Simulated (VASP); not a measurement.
OSZICAR of a VASP run on ZrN (rock salt):

**OSZICAR**
```
       N       E                     dE             d eps       ncg     rms          rms(c)
DAV:   1     0.133712937806E+03    0.13371E+03   -0.95480E+03  2880   0.141E+03
DAV:   2    -0.165743938163E+02   -0.15029E+03   -0.14247E+03  3444   0.374E+02
DAV:   3    -0.235471182208E+02   -0.69727E+01   -0.68792E+01  3904   0.779E+01
DAV:   4    -0.238181729442E+02   -0.27105E+00   -0.27084E+00  3940   0.142E+01
DAV:   5    -0.238250424647E+02   -0.68695E-02   -0.68653E-02  3876   0.188E+00    0.227E+01
DAV:   6    -0.204419503141E+02    0.33831E+01   -0.17471E+01  3548   0.338E+01    0.949E+00
DAV:   7    -0.203836439638E+02    0.58306E-01   -0.11681E+00  3772   0.860E+00    0.653E+00
DAV:   8    -0.203702684797E+02    0.13375E-01   -0.21081E-01  3456   0.421E+00    0.105E+00
DAV:   9    -0.203635319872E+02    0.67365E-02   -0.59009E-02  3712   0.157E+00    0.435E-01
DAV:  10    -0.203632022041E+02    0.32978E-03   -0.44802E-03  3376   0.755E-01    0.227E-01
DAV:  11    -0.203631890348E+02    0.13169E-04   -0.30075E-04  3328   0.210E-01    0.366E-02
DAV:  12    -0.203631848109E+02    0.42239E-05   -0.67038E-06  4072   0.264E-02    0.926E-03
DAV:  13    -0.203631850607E+02   -0.24981E-06   -0.65653E-07  3408   0.837E-03    0.158E-03
DAV:  14    -0.203631850326E+02    0.28148E-07   -0.45756E-08  2036   0.210E-03
   1 F= -.20934957E+02 E0= -.20934957E+02  d E =0.000000E+00
```

Question: Which electronic solver shows in the log?

Answer: It is blocked Davidson (ALGO = Normal, or the opening steps of other solvers). The INCAR had ALGO = Normal.

Question: Can the final energy be trusted as converged?

Answer: The calculation finished and met its thresholds. It stopped with EDIFF = 1E-7, NELM = 100 (PBE GGA with D4 dispersion, plane waves, VASP's PBE PAW potentials (set 64)).

The compound is ZrN in the rock salt structure. It was relaxed first. The electron count is odd and the run is not spin-polarised, which forces a metal.
